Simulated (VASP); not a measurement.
# SbAs in VASP: further runs

One sheet, SbAs, is run at these levels: PBE+D3(BJ); tasks: single point.

All numbers are computed with VASP 6.6.1; they aren't measurements. Logs are shortened: lines on timing, memory, paths and dates and some standing lists are left out, and cuts for length are marked.

## Step 1: The structure

The cell holds a sheet with vacuum, 4 atoms: a = 4.912 Å, b = 4.912 Å, c = 31.360 Å, α = 90.00°, β = 90.00°, γ = 120.00°.

The cell was built by a generator and needn't be a form met in nature.

## Step 2: Single point, PBE+D3(BJ)

File INCAR:

```
SYSTEM = SbAs
ALGO = Fast ; DIPOL = 0.5 0.5 0.287
EDIFF = 1E-6 ; ENCUT = 520
GGA = PE ; IDIPOL = 3
ISIF = 2 ; ISMEAR = 0
IVDW = 12 ; LASPH = .TRUE.
LCHARG = .FALSE. ; LDIPOL = .TRUE.
LREAL = .FALSE. ; LWAVE = .FALSE.
NBANDS = 18 ; NELM = 80
PREC = Accurate ; SIGMA = 0.1
```

File KPOINTS:

```
k-points
0
G
  12 12 1
  0 0 0
```

File POSCAR:

```
SbAs
1.0
    4.9123292402     -0.0000000032      0.0000000000
   -2.4561646173      4.2542019154      0.0000000000
    0.0000000000      0.0000000000     31.3600000000
Sb As
2 2
Direct
    0.0000000000      0.0000000000      0.2601654630
    0.6666666667      0.3333333333      0.3138141288
    0.3333333333      0.6666666667      0.2474775394
    0.3333333333      0.6666666667      0.3265020524
```

Potentials or basis: VASP PAW PBE potentials, release 64 (Sb, As).

On the command line:

```
cat potpaw_PBE.64/Sb/POTCAR potpaw_PBE.64/As/POTCAR > POTCAR
mpirun -np 1 vasp_std > vasp.out
```

OUTCAR:

```text
SYSTEM = SbAs
   EDIFF = 1E-6
   ENCUT = 520
   GGA = PE
   ISIF = 2
   ISMEAR = 0
   IVDW = 12
   LASPH = .TRUE.
   LREAL = .FALSE.
   NELM = 80
   PREC = Accurate
 IVDW          = 12

 ion  position               nearest neighbor table
   1  0.000  0.000  0.260-   3 2.86   3 2.86   3 2.86   2 3.30   2 3.30   2 3.30
   2  0.667  0.333  0.314-   4 2.86   4 2.86   4 2.86   1 3.30   1 3.30   1 3.30
   3  0.333  0.667  0.247-   4 2.48   1 2.86   1 2.86   1 2.86
   4  0.333  0.667  0.327-   3 2.48   2 2.86   2 2.86   2 2.86

  LATTYP: Found a hexagonal cell.
 ALAT       =     4.9123292402
 C/A-ratio  =     6.3839369201

  Lattice vectors:

 A1 = (   4.9123292402,  -0.0000000032,   0.0000000000)
 A2 = (  -2.4561646173,   4.2542019154,   0.0000000000)
 A3 = (   0.0000000000,   0.0000000000,  31.3600000000)

Analysis of symmetry for initial positions (statically):
=====================================================================
 Subroutine PRICEL returns:
 Original cell was already a primitive cell.

 Routine SETGRP: Setting up the symmetry group for a
 hexagonal supercell.

 Subroutine GETGRP returns: Found 12 space group operations
 (whereof  6 operations were pure point group operations)
 out of a pool of 24 trial point group operations.

The static configuration has the point symmetry C_3v.
 The point group associated with its full space group is D_3d.

Analysis of symmetry for dynamics (positions and initial velocities):
=====================================================================
 Subroutine PRICEL returns:
 Original cell was already a primitive cell.

 Routine SETGRP: Setting up the symmetry group for a
 hexagonal supercell.

 Subroutine GETGRP returns: Found 12 space group operations
 (whereof  6 operations were pure point group operations)
 out of a pool of 24 trial point group operations.

The dynamic configuration has the point symmetry C_3v.
 The point group associated with its full space group is D_3d.

 Subroutine INISYM returns: Found 12 space group operations
 (whereof  6 operations are pure point group operations),
 and found     1 'primitive' translations

----------------------------------------------------------------------------------------

                                     Primitive cell

  volume of cell :     655.3625

  direct lattice vectors                    reciprocal lattice vectors
     4.912329240 -0.000000003  0.000000000     0.203569417  0.117530858  0.000000000
    -2.456164617  4.254201915  0.000000000     0.000000000  0.235061716  0.000000000
     0.000000000  0.000000000 31.360000000     0.000000000  0.000000000  0.031887755

  length of vectors
     4.912329240  4.912329240 31.360000000     0.235061716  0.235061716  0.031887755

  position of ions in fractional coordinates (direct lattice)
     0.000000000  0.000000000  0.260165463
     0.666666667  0.333333333  0.313814129
     0.333333333  0.666666667  0.247477539
     0.333333333  0.666666667  0.326502052

  ion indices of the primitive-cell ions
   primitive index   ion index
                 1           1
                 2           2
                 3           3
                 4           4

----------------------------------------------------------------------------------------

 KPOINTS: k-points

Automatic generation of k-mesh.
 Grid dimensions read from file:
 generate k-points for:   12   12    1

 Generating k-lattice:

  Cartesian coordinates                     Fractional coordinates (reciprocal lattice)
     0.016964118  0.009794238  0.000000000     0.083333333  0.000000000  0.000000000
     0.000000000  0.019588476  0.000000000     0.000000000  0.083333333  0.000000000
     0.000000000  0.000000000  0.031887755     0.000000000  0.000000000  1.000000000

  Length of vectors
     0.019588476  0.019588476  0.031887755

  Shift w.r.t. Gamma in fractional coordinates (k-lattice)
     0.000000000  0.000000000  0.000000000

 Subroutine IBZKPT returns following result:
 ===========================================

 Found     19 irreducible k-points:

 Following reciprocal coordinates:
            Coordinates               Weight
  0.000000  0.000000  0.000000      1.000000
  0.083333 -0.000000  0.000000      6.000000
  0.166667 -0.000000  0.000000      6.000000
  0.250000  0.000000  0.000000      6.000000
  0.333333 -0.000000  0.000000      6.000000
  0.416667 -0.000000  0.000000      6.000000
[... 11 lines left out ...]
  0.333333  0.250000  0.000000     12.000000
  0.333333  0.333333  0.000000      2.000000
   k-points           NKPTS =     19   k-points in BZ     NKDIM =     19   number of bands    NBANDS=     18
   number of dos      NEDOS =    301   number of ions     NIONS =      4
   total plane-waves  NPLWV = 384000
   dimension x,y,z NGX =    40 NGY =   40 NGZ =  240
   dimension x,y,z NGXF=    80 NGYF=   80 NGZF=  480
   ions per type =               2   2
   NGX,Y,Z   is equivalent  to a cutoff of  13.54, 13.54, 12.72 a.u.
   NGXF,Y,Z  is equivalent  to a cutoff of  27.07, 27.07, 25.45 a.u.
 SYSTEM =  SbAs
   PREC   = accura    normal or accurate (medium, high low for compatibility)
   ISTART =      0    job   : 0-new  1-cont  2-samecut
   ICHARG =      2    charge: 1-file 2-atom 10-const
   ISPIN  =      1    spin polarized calculation?
   LNONCOLLINEAR =      F non collinear calculations
   LSORBIT =      F    spin-orbit coupling
   LASPH  =      T    aspherical Exc in radial PAW
   ENCUT  =  520.0 eV  38.22 Ry    6.18 a.u.   9.13  9.13 58.31*2*pi/ulx,y,z
   NELM   =     80;   NELMIN=  2; NELMDL= -5     # of ELM steps
   EDIFF  = 0.1E-05   stopping-criterion for ELM
   LREAL  =      F    real-space projection
   EDIFFG = 0.1E-04   stopping-criterion for IOM
   NSW    =      0    number of steps for IOM
   IBRION =     -1    ionic relax: 0-MD 1-quasi-New 2-CG
   NFREE  =      0    steps in history (QN), initial steepest desc. (CG)
   ISIF   =      2    stress and relaxation
   ISYM   =      2    0-nonsym 1-usesym 2-fastsym
   POTIM  = 0.5000    time-step for ionic-motion
   TEBEG  =    0.0;   TEEND  =   0.0 temperature during run
   PSTRESS=    0.0 pullay stress
   NELECT =      20.0000    total number of electrons
   NUPDOWN=      -1.0000    fix difference up-down
   EMIN   =  10.00;   EMAX   =-10.00  energy-range for DOS
   EFERMI =   0.00;   METHOD = LEGACY
   ISMEAR =     0;   SIGMA  =   0.10  broadening in eV -4-tet -1-fermi 0-gaus
   EFERMI_NEDOS =   21; number of points for ismear=-14 and -15
   IALGO  =     68    algorithm
   IMIX   =      4    mixing-type and parameters
     AMIX     =   0.40;   BMIX     =  1.00
     AMIX_MAG =   1.60;   BMIX_MAG =  1.00
  volume/ion in A,a.u.               =     163.84      1105.65
  Fermi-wavevector in a.u.,A,eV,Ry     =   0.511593  0.966770  3.561012  0.261727
  Thomas-Fermi vector in A             =   1.525162
   LORBIT       =      0    0 simple, 1 ext, 2 COOP (PROOUT), +10 PAW based schemes
   GGA     = PE    functional components
   LHFCALC =     F    Hartree Fock is set to
   AEXX    =    0.0000 exact exchange contribution
   IVDW    =    12    specifies the selected vdW correction
   LEPSILON=     F    determine dielectric tensor
   LRPA    =     F    only Hartree local field effects (RPA)
 non-spin polarized calculation
 RMM-DIIS sequential band-by-band and
 Gauss-broadening in eV      SIGMA  =   0.10
  energy-cutoff  :      520.00
  volume of cell :      655.36
 maximum number of plane-waves:     17687
 NGX is ok and might be reduce to    40
   NGX = 19   NGY = 19   NGZ =117

 dipolmoment           0.000000      0.000000     -0.000014 electrons x Angstroem

 number of electron      19.9999999 magnetization

 dipolmoment           0.000000      0.000000      0.000011 electrons x Angstroem

 Free energy of the ion-electron system (eV)
  ---------------------------------------------------
  ext. energy  EPLUGINS =         0.00000000
  ---------------------------------------------------
  free energy    TOTEN  =       -16.15247668 eV

  energy without entropy =      -16.13711046  energy(sigma->0) =      -16.14479357

 E-fermi :  -2.4844     XC(G=0):  -1.9648

 val. band max:       -2.4948184631   @ k =   0.1667   0.1667   0.0000
 cond. band min:      -2.4701229471   @ k =   0.0000   0.0000   0.0000
 fundamental gap:      0.0246955160
 Fermi energy:        -2.4844481105

 k-point     1 :       0.0000    0.0000    0.0000
  band No.  band energies     occupation
      1     -15.9517      2.00000
      2     -12.9666      2.00000
      3     -10.3722      2.00000
      4      -8.4021      2.00000
      5      -6.2374      2.00000
      6      -6.2289      2.00000
[... 10 lines left out ...]
     17       1.1582      0.00000
     18       1.6421      0.00000

 k-point     2 :       0.0833   -0.0000    0.0000
  band No.  band energies     occupation
      1     -15.9084      2.00000
      2     -12.9332      2.00000
      3     -10.5230      2.00000
      4      -8.6408      2.00000
      5      -6.4145      2.00000
      6      -6.3024      2.00000
[... 10 lines left out ...]
     17       1.2469      0.00000
     18       1.6945      0.00000

 k-point     3 :       0.1667   -0.0000    0.0000
  band No.  band energies     occupation
      1     -15.7814      2.00000
      2     -12.8368      2.00000
      3     -10.9107      2.00000
      4      -9.1905      2.00000
      5      -6.7587      2.00000
      6      -6.2211      2.00000
[... 10 lines left out ...]
     17       1.4786      0.00000
     18       1.8496      0.00000

 k-point     4 :       0.2500    0.0000    0.0000
  band No.  band energies     occupation
      1     -15.5824      2.00000
      2     -12.6939      2.00000
      3     -11.4073      2.00000
      4      -9.7946      2.00000
      5      -7.0826      2.00000
      6      -6.0859      2.00000
[... 10 lines left out ...]
     17       1.7674      0.00000
     18       2.0983      0.00000

 k-point     5 :       0.3333   -0.0000    0.0000
  band No.  band energies     occupation
      1     -15.3389      2.00000
      2     -12.5688      2.00000
      3     -11.8509      2.00000
      4     -10.3302      2.00000
      5      -7.3317      2.00000
      6      -5.9723      2.00000
[... 10 lines left out ...]
     17       2.0773      0.00000
     18       2.4141      0.00000

 k-point     6 :       0.4167   -0.0000    0.0000
  band No.  band energies     occupation
      1     -15.1122      2.00000
      2     -12.6456      2.00000
      3     -11.9772      2.00000
      4     -10.7389      2.00000
      5      -7.4863      2.00000
      6      -5.9393      2.00000
[... 202 lines left out ...]
 k-point    16 :       0.4167    0.1667    0.0000
  band No.  band energies     occupation
      1     -14.9440      2.00000
      2     -12.5891      2.00000
      3     -11.9405      2.00000
      4     -11.4021      2.00000
      5      -7.2552      2.00000
      6      -5.8571      2.00000
[... 10 lines left out ...]
     17       2.4299      0.00000
     18       2.7843      0.00000

 k-point    17 :       0.2500    0.2500    0.0000
  band No.  band energies     occupation
      1     -15.0410      2.00000
      2     -12.2791      2.00000
      3     -12.2016      2.00000
      4     -11.2884      2.00000
      5      -6.9997      2.00000
      6      -6.1717      2.00000
[... 10 lines left out ...]
     17       2.0760      0.00000
     18       2.8657      0.00000

 k-point    18 :       0.3333    0.2500    0.0000
  band No.  band energies     occupation
      1     -14.9041      2.00000
      2     -12.3640      2.00000
      3     -12.0489      2.00000
      4     -11.6940      2.00000
      5      -7.0101      2.00000
      6      -6.3506      2.00000
[... 10 lines left out ...]
     17       2.3926      0.00000
     18       2.8659      0.00000

 k-point    19 :       0.3333    0.3333    0.0000
  band No.  band energies     occupation
      1     -14.8537      2.00000
      2     -12.1140      2.00000
      3     -12.1140      2.00000
      4     -12.0169      2.00000
      5      -6.7398      2.00000
      6      -6.7398      2.00000
[... 10 lines left out ...]
     17       2.7288      0.00000
     18       2.7288      0.00000

------------------------ aborting loop because EDIFF is reached ----------------------------------------

 vacuum level on the upper side and lower side of the slab       (xc-potential included)        -0.006        -0.006

 Edisp (eV)   -1.02400

 E8    (eV) :    -0.4829

  FORCE on cell =-STRESS in cart. coord.  units (eV):
  Direction    XX          YY          ZZ          XY          YZ          ZX
  --------------------------------------------------------------------------------------
  -------------------------------------------------------------------------------------
  Total       0.02561     0.02561     0.05745     0.00000     0.00000    -0.00000
  in kB       0.06260     0.06260     0.14044     0.00000     0.00000    -0.00000
  external pressure =        0.09 kB  Pullay stress =        0.00 kB

 VOLUME and BASIS-vectors are now :
 -----------------------------------------------------------------------------
  energy-cutoff  :      520.00
  volume of cell :      655.36
      direct lattice vectors                 reciprocal lattice vectors
     4.912329240 -0.000000003  0.000000000     0.203569417  0.117530858  0.000000000
    -2.456164617  4.254201915  0.000000000     0.000000000  0.235061716  0.000000000
     0.000000000  0.000000000 31.360000000     0.000000000  0.000000000  0.031887755

 POSITION                                       TOTAL-FORCE (eV/Angst)
 -----------------------------------------------------------------------------------
      0.00000      0.00000      8.15879        -0.000000     -0.000000      0.004116
      2.45616      1.41807      9.84121        -0.000000      0.000000     -0.004116
      0.00000      2.83613      7.76090         0.000000     -0.000000     -0.027140
      0.00000      2.83613     10.23910        -0.000000      0.000000      0.027140
 -----------------------------------------------------------------------------------
    total drift:                                0.000000     -0.000000      0.000071

  FREE ENERGIE OF THE ION-ELECTRON SYSTEM (eV)
  ---------------------------------------------------
  free  energy   TOTEN  =       -17.1764768956 eV

  energy  without entropy=      -17.1611106743  energy(sigma->0) =      -17.16879378

 vacuum level on the upper side and lower side of the slab         1.631         1.631
```

Run time: 4.1 min. Hardware: 1 thread of Intel Xeon 6975P-C (Granite Rapids), shared host; peak memory 0.83 GiB.

What came out:

* Free energy: -17.1765 eV
* Largest force: 0.027 eV/Å
* Band gap on the k mesh: none (metal or under the smearing width)
* Dispersion energy per atom: -0.256 eV

Forces in eV/Å, atoms in the order of the input:
```
Sb   0.000  0.000  0.004
Sb   0.000  0.000 -0.004
As   0.000  0.000 -0.027
As   0.000  0.000  0.027
```

Levels at points of the mesh, in eV from the Fermi level:
| k point | band 7 | band 8 | band 9 | band 10 | band 11 | band 12 | band 13 | band 14 |
| --- | --- | --- | --- | --- | --- | --- | --- | --- |
| (0.00, 0.00, 0.00) | -3.74 | -2.64 | -2.64 | 0.01 | 0.06 | 0.06 | 0.56 | 1.91 |
| (0.50, 0.00, 0.00) | -2.77 | -2.13 | -1.76 | -0.23 | 1.75 | 2.18 | 2.58 | 2.65 |

Spin-orbit coupling is left out, which matters for the levels of Sb.

## Step 3: Single point, PBE+D3(BJ)

File INCAR:

```
ALGO = Fast
DIPOL = 0.5 0.5 0.287
EDIFF = 1E-7
ENCUT = 520
GGA = PE
IDIPOL = 3
ISIF = 2
ISMEAR = 0
IVDW = 12
LASPH = True
LCHARG = False
LDIPOL = True
LREAL = False
LWAVE = False
NBANDS = 18
NELM = 100
PREC = Accurate
SIGMA = 0.1
```

File KPOINTS:

```
k-points
0
Gamma
  12 12 1
```

File POSCAR:

```
SbAs
1.0
    4.9078959260     -0.0000000032      0.0000000000
   -2.4539479602      4.2503625527      0.0000000000
    0.0000000000      0.0000000000     31.3600000000
Sb As
2 2
Direct
    0.0000000000      0.0000000000      0.2591591597
    0.6666666667      0.3333333333      0.3148204321
    0.3333333333      0.6666666667      0.2474481747
    0.3333333333      0.6666666667      0.3265314171
```

Potentials or basis: VASP PAW PBE potentials, release 64 (Sb, As).

On the command line:

```
cat potpaw_PBE.64/Sb/POTCAR potpaw_PBE.64/As/POTCAR > POTCAR
mpirun -np 1 vasp_std > vasp.out
```

OUTCAR:

```text
EDIFF = 1E-7
   ENCUT = 520
   GGA = PE
   ISIF = 2
   ISMEAR = 0
   IVDW = 12
   LASPH = True
   LREAL = False
   NELM = 100
   PREC = Accurate
 IVDW          = 12

 ion  position               nearest neighbor table
   1  0.000  0.000  0.259-   3 2.86   3 2.86   3 2.86   2 3.33   2 3.33   2 3.33
   2  0.667  0.333  0.315-   4 2.86   4 2.86   4 2.86   1 3.33   1 3.33   1 3.33
   3  0.333  0.667  0.247-   4 2.48   1 2.86   1 2.86   1 2.86
   4  0.333  0.667  0.327-   3 2.48   2 2.86   2 2.86   2 2.86

  LATTYP: Found a hexagonal cell.
 ALAT       =     4.9078959260
 C/A-ratio  =     6.3897035456
[... 605 lines left out ...]
  -------------------------------------------------------------------------------------
  Total      -0.00629    -0.00629    -0.09557    -0.00000     0.00000    -0.00000
  in kB      -0.01540    -0.01540    -0.23405    -0.00000     0.00000    -0.00000
  external pressure =       -0.09 kB  Pullay stress =        0.00 kB

 VOLUME and BASIS-vectors are now :
 -----------------------------------------------------------------------------
  energy-cutoff  :      520.00
  volume of cell :      654.18
      direct lattice vectors                 reciprocal lattice vectors
     4.907895926 -0.000000003  0.000000000     0.203753302  0.117637024  0.000000000
    -2.453947960  4.250362553  0.000000000     0.000000000  0.235274047  0.000000000
     0.000000000  0.000000000 31.360000000     0.000000000  0.000000000  0.031887755

 POSITION                                       TOTAL-FORCE (eV/Angst)
 -----------------------------------------------------------------------------------
      0.00000      0.00000      8.12723        -0.000000      0.000000      0.085651
      2.45395      1.41679      9.87277         0.000000     -0.000000     -0.085651
      0.00000      2.83358      7.75997         0.000000      0.000000     -0.023207
      0.00000      2.83358     10.24003         0.000000     -0.000000      0.023207
 -----------------------------------------------------------------------------------
    total drift:                                0.000000     -0.000000      0.000015

  FREE ENERGIE OF THE ION-ELECTRON SYSTEM (eV)
  ---------------------------------------------------
  free  energy   TOTEN  =       -17.1737103044 eV

  energy  without entropy=      -17.1586282765  energy(sigma->0) =      -17.16616929

 vacuum level on the upper side and lower side of the slab         1.630         1.631
```

Wall time 4.8 min (1 thread of Intel Xeon 6975P-C (Granite Rapids), shared host); peak memory 0.88 GiB.

What came out:

```yaml
Free_energy: -17.1737 eV
Largest_force: 0.086 eV/Å
Band_gap_on_the_k_mesh: none (metal or under the smearing width)
Dispersion_energy_per_atom: -0.256 eV
```

Forces on the atoms (eV/Å):
```
Sb   0.000  0.000  0.086
Sb   0.000  0.000 -0.086
As   0.000  0.000 -0.023
As   0.000  0.000  0.023
```

The run has no spin-orbit coupling, so splittings on Sb are missing.

[end of part 1 of 2]
